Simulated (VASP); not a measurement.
Level of theory: LDA (Ceperley-Alder, Perdew-Zunger), VASP's LDA PAW potentials (set 64) (plane waves; VASP).

VASP ran on this input.

KPOINTS:
```
Automatic mesh
0
Gamma
12 12 12
0 0 0
```

File POSCAR:
```
SnTe
1
    0.0000000000     3.0858255369     3.0858255369
    3.0858255369     0.0000000000     3.0858255369
    3.0858255369     3.0858255369     0.0000000000
Sn Te
1 1
Direct
  0.0000000000   0.0000000000   0.0000000000
  0.5000000000   0.5000000000   0.5000000000
```

### INCAR
```
SYSTEM = SnTe
PREC = Accurate
ENCUT = 400
EDIFF = 1E-8
NELM = 100
ALGO = Normal
LREAL = .FALSE.
LASPH = .TRUE.
ISMEAR = 0
SIGMA = 0.01
LMAXMIX = 4
LWAVE = .FALSE.
LCHARG = .FALSE.
IBRION = 8
NSW = 1
LEPSILON = .TRUE.
```

POTCAR, in this order: Sn_d Te (LDA.64 set). Program: vasp_std.

The resulting files:

### OSZICAR
```
...
RMM:  11    -0.676889138143E+01   -0.25193E-07   -0.24215E-07  1383   0.772E-05
RMM:  12    -0.676889138105E+01    0.38235E-09   -0.37323E-08  1147   0.606E-05
 Linear response to external field, progress :
  Direction:   1
       N       E                     dE             d eps       ncg     rms          rms(c)
RMM:   1    -0.821893346545E+01   -0.82189E+01   -0.57974E+01  5856   0.972E+00
RMM:   2    -0.147031708292E+02   -0.64842E+01   -0.21615E-01  8326   0.238E+00    0.447E+00
RMM:   3    -0.145142700133E+02    0.18890E+00   -0.17889E-01  7085   0.326E+00    0.244E+00
RMM:   4    -0.146911196389E+02   -0.17685E+00   -0.21606E-01  8001   0.344E+00    0.614E-01
RMM:   5    -0.147499320049E+02   -0.58812E-01   -0.19615E-02  8543   0.107E+00    0.124E-01
RMM:   6    -0.147530279757E+02   -0.30960E-02   -0.16023E-03  8712   0.269E-01    0.759E-02
RMM:   7    -0.147575067913E+02   -0.44788E-02   -0.22665E-04  7995   0.941E-02    0.140E-02
RMM:   8    -0.147583799089E+02   -0.87312E-03   -0.14875E-04  8029   0.423E-02    0.679E-03
RMM:   9    -0.147582774829E+02    0.10243E-03    0.16661E-04  8889   0.149E-02    0.227E-03
RMM:  10    -0.147582673376E+02    0.10145E-04   -0.15606E-05  8594   0.431E-03    0.561E-04
RMM:  11    -0.147582598679E+02    0.74697E-05    0.15182E-05  9335   0.121E-03    0.135E-04
RMM:  12    -0.147582619458E+02   -0.20779E-05    0.27498E-06  8933   0.374E-04    0.940E-05
RMM:  13    -0.147582618561E+02    0.89749E-07    0.32298E-06  6695   0.127E-04    0.308E-05
RMM:  14    -0.147582615361E+02    0.31995E-06    0.19705E-07  2993   0.545E-05    0.441E-06
 Linear response to external field, progress :
  Direction:   2
       N       E                     dE             d eps       ncg     rms          rms(c)
RMM:   1    -0.821895255768E+01   -0.82190E+01   -0.57974E+01  5874   0.972E+00
RMM:   2    -0.147031373219E+02   -0.64842E+01   -0.21586E-01  8321   0.238E+00    0.447E+00
RMM:   3    -0.145142438800E+02    0.18889E+00   -0.17897E-01  7088   0.326E+00    0.244E+00
RMM:   4    -0.146910886720E+02   -0.17684E+00   -0.21620E-01  8007   0.344E+00    0.613E-01
RMM:   5    -0.147499480999E+02   -0.58859E-01   -0.19613E-02  8542   0.107E+00    0.124E-01
RMM:   6    -0.147530146851E+02   -0.30666E-02   -0.15971E-03  8706   0.269E-01    0.758E-02
RMM:   7    -0.147575077420E+02   -0.44931E-02   -0.19679E-04  8007   0.938E-02    0.140E-02
RMM:   8    -0.147583690968E+02   -0.86135E-03    0.77141E-05  8037   0.421E-02    0.682E-03
RMM:   9    -0.147582657142E+02    0.10338E-03    0.26135E-04  8866   0.148E-02    0.222E-03
RMM:  10    -0.147582580937E+02    0.76205E-05   -0.62165E-06  8612   0.433E-03    0.553E-04
RMM:  11    -0.147582506465E+02    0.74473E-05    0.86533E-06  9343   0.122E-03    0.128E-04
RMM:  12    -0.147582527533E+02   -0.21068E-05    0.41774E-06  8920   0.380E-04    0.964E-05
RMM:  13    -0.147582526095E+02    0.14378E-06    0.13962E-06  6723   0.126E-04    0.292E-05
RMM:  14    -0.147582523316E+02    0.27791E-06   -0.13582E-07  3044   0.544E-05    0.384E-06
 Linear response to external field, progress :
  Direction:   3
       N       E                     dE             d eps       ncg     rms          rms(c)
RMM:   1    -0.821895464130E+01   -0.82190E+01   -0.57974E+01  5874   0.972E+00
RMM:   2    -0.147031509166E+02   -0.64842E+01   -0.21606E-01  8321   0.238E+00    0.447E+00
RMM:   3    -0.145142446158E+02    0.18891E+00   -0.17896E-01  7091   0.326E+00    0.244E+00
RMM:   4    -0.146910883727E+02   -0.17684E+00   -0.21619E-01  8006   0.344E+00    0.613E-01
RMM:   5    -0.147499465460E+02   -0.58858E-01   -0.19613E-02  8541   0.107E+00    0.124E-01
RMM:   6    -0.147530142190E+02   -0.30677E-02   -0.15934E-03  8703   0.269E-01    0.757E-02
RMM:   7    -0.147575096155E+02   -0.44954E-02   -0.15481E-04  8007   0.939E-02    0.140E-02
RMM:   8    -0.147583694315E+02   -0.85982E-03    0.25314E-04  8033   0.421E-02    0.683E-03
RMM:   9    -0.147582655918E+02    0.10384E-03    0.21721E-04  8874   0.148E-02    0.222E-03
RMM:  10    -0.147582580620E+02    0.75298E-05    0.53849E-07  8626   0.432E-03    0.553E-04
RMM:  11    -0.147582507188E+02    0.73432E-05    0.25469E-05  9350   0.122E-03    0.128E-04
RMM:  12    -0.147582527483E+02   -0.20295E-05   -0.32724E-07  8925   0.376E-04    0.962E-05
RMM:  13    -0.147582526313E+02    0.11700E-06   -0.12916E-06  6682   0.125E-04    0.292E-05
RMM:  14    -0.147582523610E+02    0.27032E-06   -0.31188E-07  2982   0.543E-05    0.389E-06
 Linear response DOF=           2
 Linear response progress:
  Degree of freedom:   1/  2
       N       E                     dE             d eps       ncg     rms          rms(c)
RMM:   1    -0.217179760091E+00   -0.21718E+00    0.36220E-01  5654   0.123E+01
RMM:   2    -0.222697511669E+00   -0.55178E-02   -0.12766E-02  7928   0.101E+00    0.891E-02
RMM:   3    -0.222556637857E+00    0.14087E-03   -0.91202E-04  8569   0.280E-01    0.462E-02
RMM:   4    -0.222316764624E+00    0.23987E-03   -0.85453E-05  8460   0.834E-02    0.873E-03
RMM:   5    -0.222315496988E+00    0.12676E-05   -0.77505E-06  8680   0.263E-02    0.381E-03
RMM:   6    -0.222324552101E+00   -0.90551E-05   -0.13451E-06  8625   0.901E-03    0.118E-03
RMM:   7    -0.222324059440E+00    0.49266E-06   -0.39448E-07  8877   0.363E-03    0.794E-04
RMM:   8    -0.222322772241E+00    0.12872E-05    0.11936E-07  8706   0.154E-03    0.448E-04
RMM:   9    -0.222322120192E+00    0.65205E-06    0.30061E-07  9112   0.761E-04    0.369E-05
RMM:  10    -0.222321737205E+00    0.38299E-06    0.54079E-07  9001   0.395E-04    0.627E-05
RMM:  11    -0.222321834263E+00   -0.97058E-07    0.43479E-07  9475   0.195E-04    0.213E-04
RMM:  12    -0.222321728792E+00    0.10547E-06    0.25007E-07  8878   0.100E-04    0.113E-04
RMM:  13    -0.222321660080E+00    0.68712E-07    0.12144E-07  8829   0.537E-05    0.698E-05
RMM:  14    -0.222321632673E+00    0.27407E-07    0.55424E-08  8632   0.278E-05    0.528E-05
RMM:  15    -0.222321579669E+00    0.53004E-07    0.29031E-08  8552   0.169E-05    0.110E-05
RMM:  16    -0.222321567421E+00    0.12248E-07    0.12607E-08  7400   0.888E-06    0.221E-06
RMM:  17    -0.222321566923E+00    0.49786E-09    0.65354E-09  4744   0.486E-06    0.180E-06
 Linear response progress:
  Degree of freedom:   2/  2
       N       E                     dE             d eps       ncg     rms          rms(c)
RMM:   1    -0.477292737714E-01   -0.47729E-01    0.62703E-02  9383   0.103E+00
RMM:   2    -0.480440477431E-01   -0.31477E-03   -0.21187E-03  8447   0.261E-01    0.717E-02
RMM:   3    -0.481909526584E-01   -0.14690E-03   -0.17450E-04  8426   0.760E-02    0.512E-02
RMM:   4    -0.484111224414E-01   -0.22017E-03   -0.28433E-05  8287   0.385E-02    0.615E-03
RMM:   5    -0.484181769036E-01   -0.70545E-05   -0.12419E-06  8534   0.933E-03    0.310E-03
RMM:   6    -0.484193956944E-01   -0.12188E-05   -0.99390E-08  8303   0.266E-03    0.812E-04
RMM:   7    -0.484177965224E-01    0.15992E-05   -0.84741E-09  8620   0.593E-04    0.135E-04
RMM:   8    -0.484178991004E-01   -0.10258E-06   -0.38411E-07  8185   0.189E-04    0.430E-05
RMM:   9    -0.484179156416E-01   -0.16541E-07    0.15022E-07  8928   0.716E-05    0.183E-05
RMM:  10    -0.484179382283E-01   -0.22587E-07    0.48170E-07  9110   0.196E-05    0.411E-06
RMM:  11    -0.484179183429E-01    0.19885E-07    0.37981E-08  8246   0.570E-06    0.144E-06
RMM:  12    -0.484179221175E-01   -0.37746E-08   -0.14221E-08  6558   0.246E-06    0.334E-07
 Linear response finished
```

### OUTCAR
```
------------------------ aborting loop because EDIFF is reached ----------------------------------------

 HEAD OF MICROSCOPIC STATIC DIELECTRIC TENSOR (INDEPENDENT PARTICLE, excluding Hartree and local field effects)
 ------------------------------------------------------
          91.757179     0.000000    -0.000000
           0.000000    91.757179     0.000000
          -0.000000     0.000000    91.757179
 ------------------------------------------------------

 MACROSCOPIC STATIC DIELECTRIC TENSOR (including local field effects in DFT)
 ------------------------------------------------------
          89.393039    -0.000000     0.000000
           0.000000    89.393039     0.000000
          -0.000000     0.000000    89.393039
 ------------------------------------------------------

 PIEZOELECTRIC TENSOR (including local field effects)  for field in x, y, z        (e  Angst)
          XX          YY          ZZ          XY          YZ          ZX
  --------------------------------------------------------------------------------
  x     0.00000     0.00000     0.00000     0.00000     0.00000     0.00000
  y     0.00000     0.00000     0.00000     0.00000     0.00000     0.00000
  z     0.00000     0.00000     0.00000     0.00000     0.00000     0.00000

 PIEZOELECTRIC TENSOR (including local field effects)  for field in x, y, z        (C/m^2)
          XX          YY          ZZ          XY          YZ          ZX
  --------------------------------------------------------------------------------
  x     0.00000     0.00000     0.00000     0.00000     0.00000     0.00000
  y     0.00000     0.00000     0.00000     0.00000     0.00000     0.00000
  z     0.00000     0.00000     0.00000     0.00000     0.00000     0.00000

 BORN EFFECTIVE CHARGES (including local field effects) (in |e|, cummulative output)
 ---------------------------------------------------------------------------------
 ion    1
    1     8.41223     0.00000     0.00000
    2     0.00000     8.41223     0.00000
    3     0.00000     0.00000     8.41223
 ion    2
    1    -8.41223     0.00000     0.00000
    2     0.00000    -8.41223     0.00000
    3     0.00000     0.00000    -8.41223

   1 f  =    1.565122 THz     9.833950 2PiTHz   52.206843 cm-1     6.472821 meV
             X         Y         Z           dx          dy          dz
      0.000000  0.000000  0.000000    -0.720999    0.000000    0.000000
      3.085826  3.085826  3.085826     0.692936    0.000000    0.000000

   2 f  =    1.565122 THz     9.833950 2PiTHz   52.206843 cm-1     6.472821 meV
             X         Y         Z           dx          dy          dz
      0.000000  0.000000  0.000000     0.000000   -0.720999   -0.000000
      3.085826  3.085826  3.085826     0.000000    0.692936    0.000000

   3 f  =    1.565122 THz     9.833950 2PiTHz   52.206843 cm-1     6.472821 meV
             X         Y         Z           dx          dy          dz
      0.000000  0.000000  0.000000     0.000000    0.000000   -0.720999
      3.085826  3.085826  3.085826     0.000000    0.000000    0.692936

   4 f/i=    0.002809 THz     0.017647 2PiTHz    0.093684 cm-1     0.011615 meV
             X         Y         Z           dx          dy          dz
      0.000000  0.000000  0.000000     0.000000    0.639210   -0.267528
      3.085826  3.085826  3.085826     0.000000    0.665097   -0.278363

   5 f/i=    0.002809 THz     0.017647 2PiTHz    0.093684 cm-1     0.011615 meV
             X         Y         Z           dx          dy          dz
      0.000000  0.000000  0.000000    -0.692936    0.000000    0.000000
      3.085826  3.085826  3.085826    -0.720999    0.000000    0.000000

   6 f/i=    0.002809 THz     0.017647 2PiTHz    0.093684 cm-1     0.011615 meV
             X         Y         Z           dx          dy          dz
      0.000000  0.000000  0.000000     0.000000    0.267528    0.639210
      3.085826  3.085826  3.085826     0.000000    0.278363    0.665097

 MACROSCOPIC STATIC DIELECTRIC TENSOR IONIC CONTRIBUTION
 ------------------------------------------------------
         353.547994    -0.000000    -0.000000
          -0.000000   353.547994    -0.000000
          -0.000000    -0.000000   353.547994
 ------------------------------------------------------

 ELASTIC MODULI CONTR FROM IONIC RELAXATION (kBar)
 Direction    XX          YY          ZZ          XY          YZ          ZX
 --------------------------------------------------------------------------------
 XX           0.0000      0.0000      0.0000      0.0000      0.0000      0.0000
 YY           0.0000      0.0000      0.0000      0.0000      0.0000      0.0000
 ZZ           0.0000      0.0000      0.0000      0.0000      0.0000      0.0000
 XY           0.0000      0.0000      0.0000      0.0000      0.0000      0.0000
 YZ           0.0000      0.0000      0.0000      0.0000      0.0000      0.0000
 ZX           0.0000      0.0000      0.0000      0.0000      0.0000      0.0000
 --------------------------------------------------------------------------------

 PIEZOELECTRIC TENSOR IONIC CONTR  for field in x, y, z        (C/m^2)
          XX          YY          ZZ          XY          YZ          ZX
  --------------------------------------------------------------------------------
  x     0.00000     0.00000     0.00000     0.00000     0.00000     0.00000
  y     0.00000     0.00000     0.00000     0.00000     0.00000     0.00000
  z     0.00000     0.00000     0.00000     0.00000     0.00000     0.00000
```
(Selected blocks of OUTCAR.)

File OUTCAR:
```
 val. band max:        7.4632692548   @ k =   0.5000   0.0000   0.0000

 cond. band min:       7.7685916255   @ k =   0.5000   0.0000   0.0000


 Fermi energy:         7.5578715799

 k-point     1 :       0.0000    0.0000    0.0000
  band No.  band energies     occupation
      1     -14.2766      2.00000
      2     -14.2766      2.00000
      3     -14.2636      2.00000
      4     -14.2636      2.00000
      5     -14.2636      2.00000
      6      -5.7477      2.00000
      7       3.0199      2.00000
      8       5.2560      2.00000
      9       5.2560      2.00000
     10       5.2560      2.00000
     11      10.9704      0.00000
     12      10.9704      0.00000
     13      10.9704      0.00000
     14      12.2169      0.00000

 k-point     2 :       0.0833    0.0000    0.0000
  band No.  band energies     occupation
      1     -14.2770      2.00000
      2     -14.2770      2.00000
      3     -14.2634      2.00000
      4     -14.2631      2.00000
      5     -14.2631      2.00000
      6      -5.6832      2.00000
      7       2.5788      2.00000
      8       5.2663      2.00000
      9       5.2663      2.00000
     10       5.5884      2.00000
     11      10.5983      0.00000
     12      10.5983      0.00000
     13      10.6235      0.00000
     14      12.1465      0.00000

 k-point     3 :       0.1667    0.0000    0.0000
  band No.  band energies     occupation
      1     -14.2782      2.00000
      2     -14.2782      2.00000
      3     -14.2631      2.00000
      4     -14.2616      2.00000
      5     -14.2616      2.00000
      6      -5.4935      2.00000
      7       1.6810      2.00000
      8       5.3018      2.00000
      9       5.3018      2.00000
     10       6.1614      2.00000
     11       9.8468      0.00000
     12       9.8468      0.00000
     13       9.9233      0.00000
     14      12.1876      0.00000

 k-point     4 :       0.2500    0.0000    0.0000
  band No.  band energies     occupation
...
```

The dielectric response may not be converged in the k-mesh; for small gaps it tends to come out too large. Unless said otherwise, spin-orbit coupling is left out, though it shifts the bands of the heavy elements here.

The compound is SnTe in the rock salt structure, which distorts at low temperature. This cell is one point of a volume scan, at 0.97 of the reference volume.
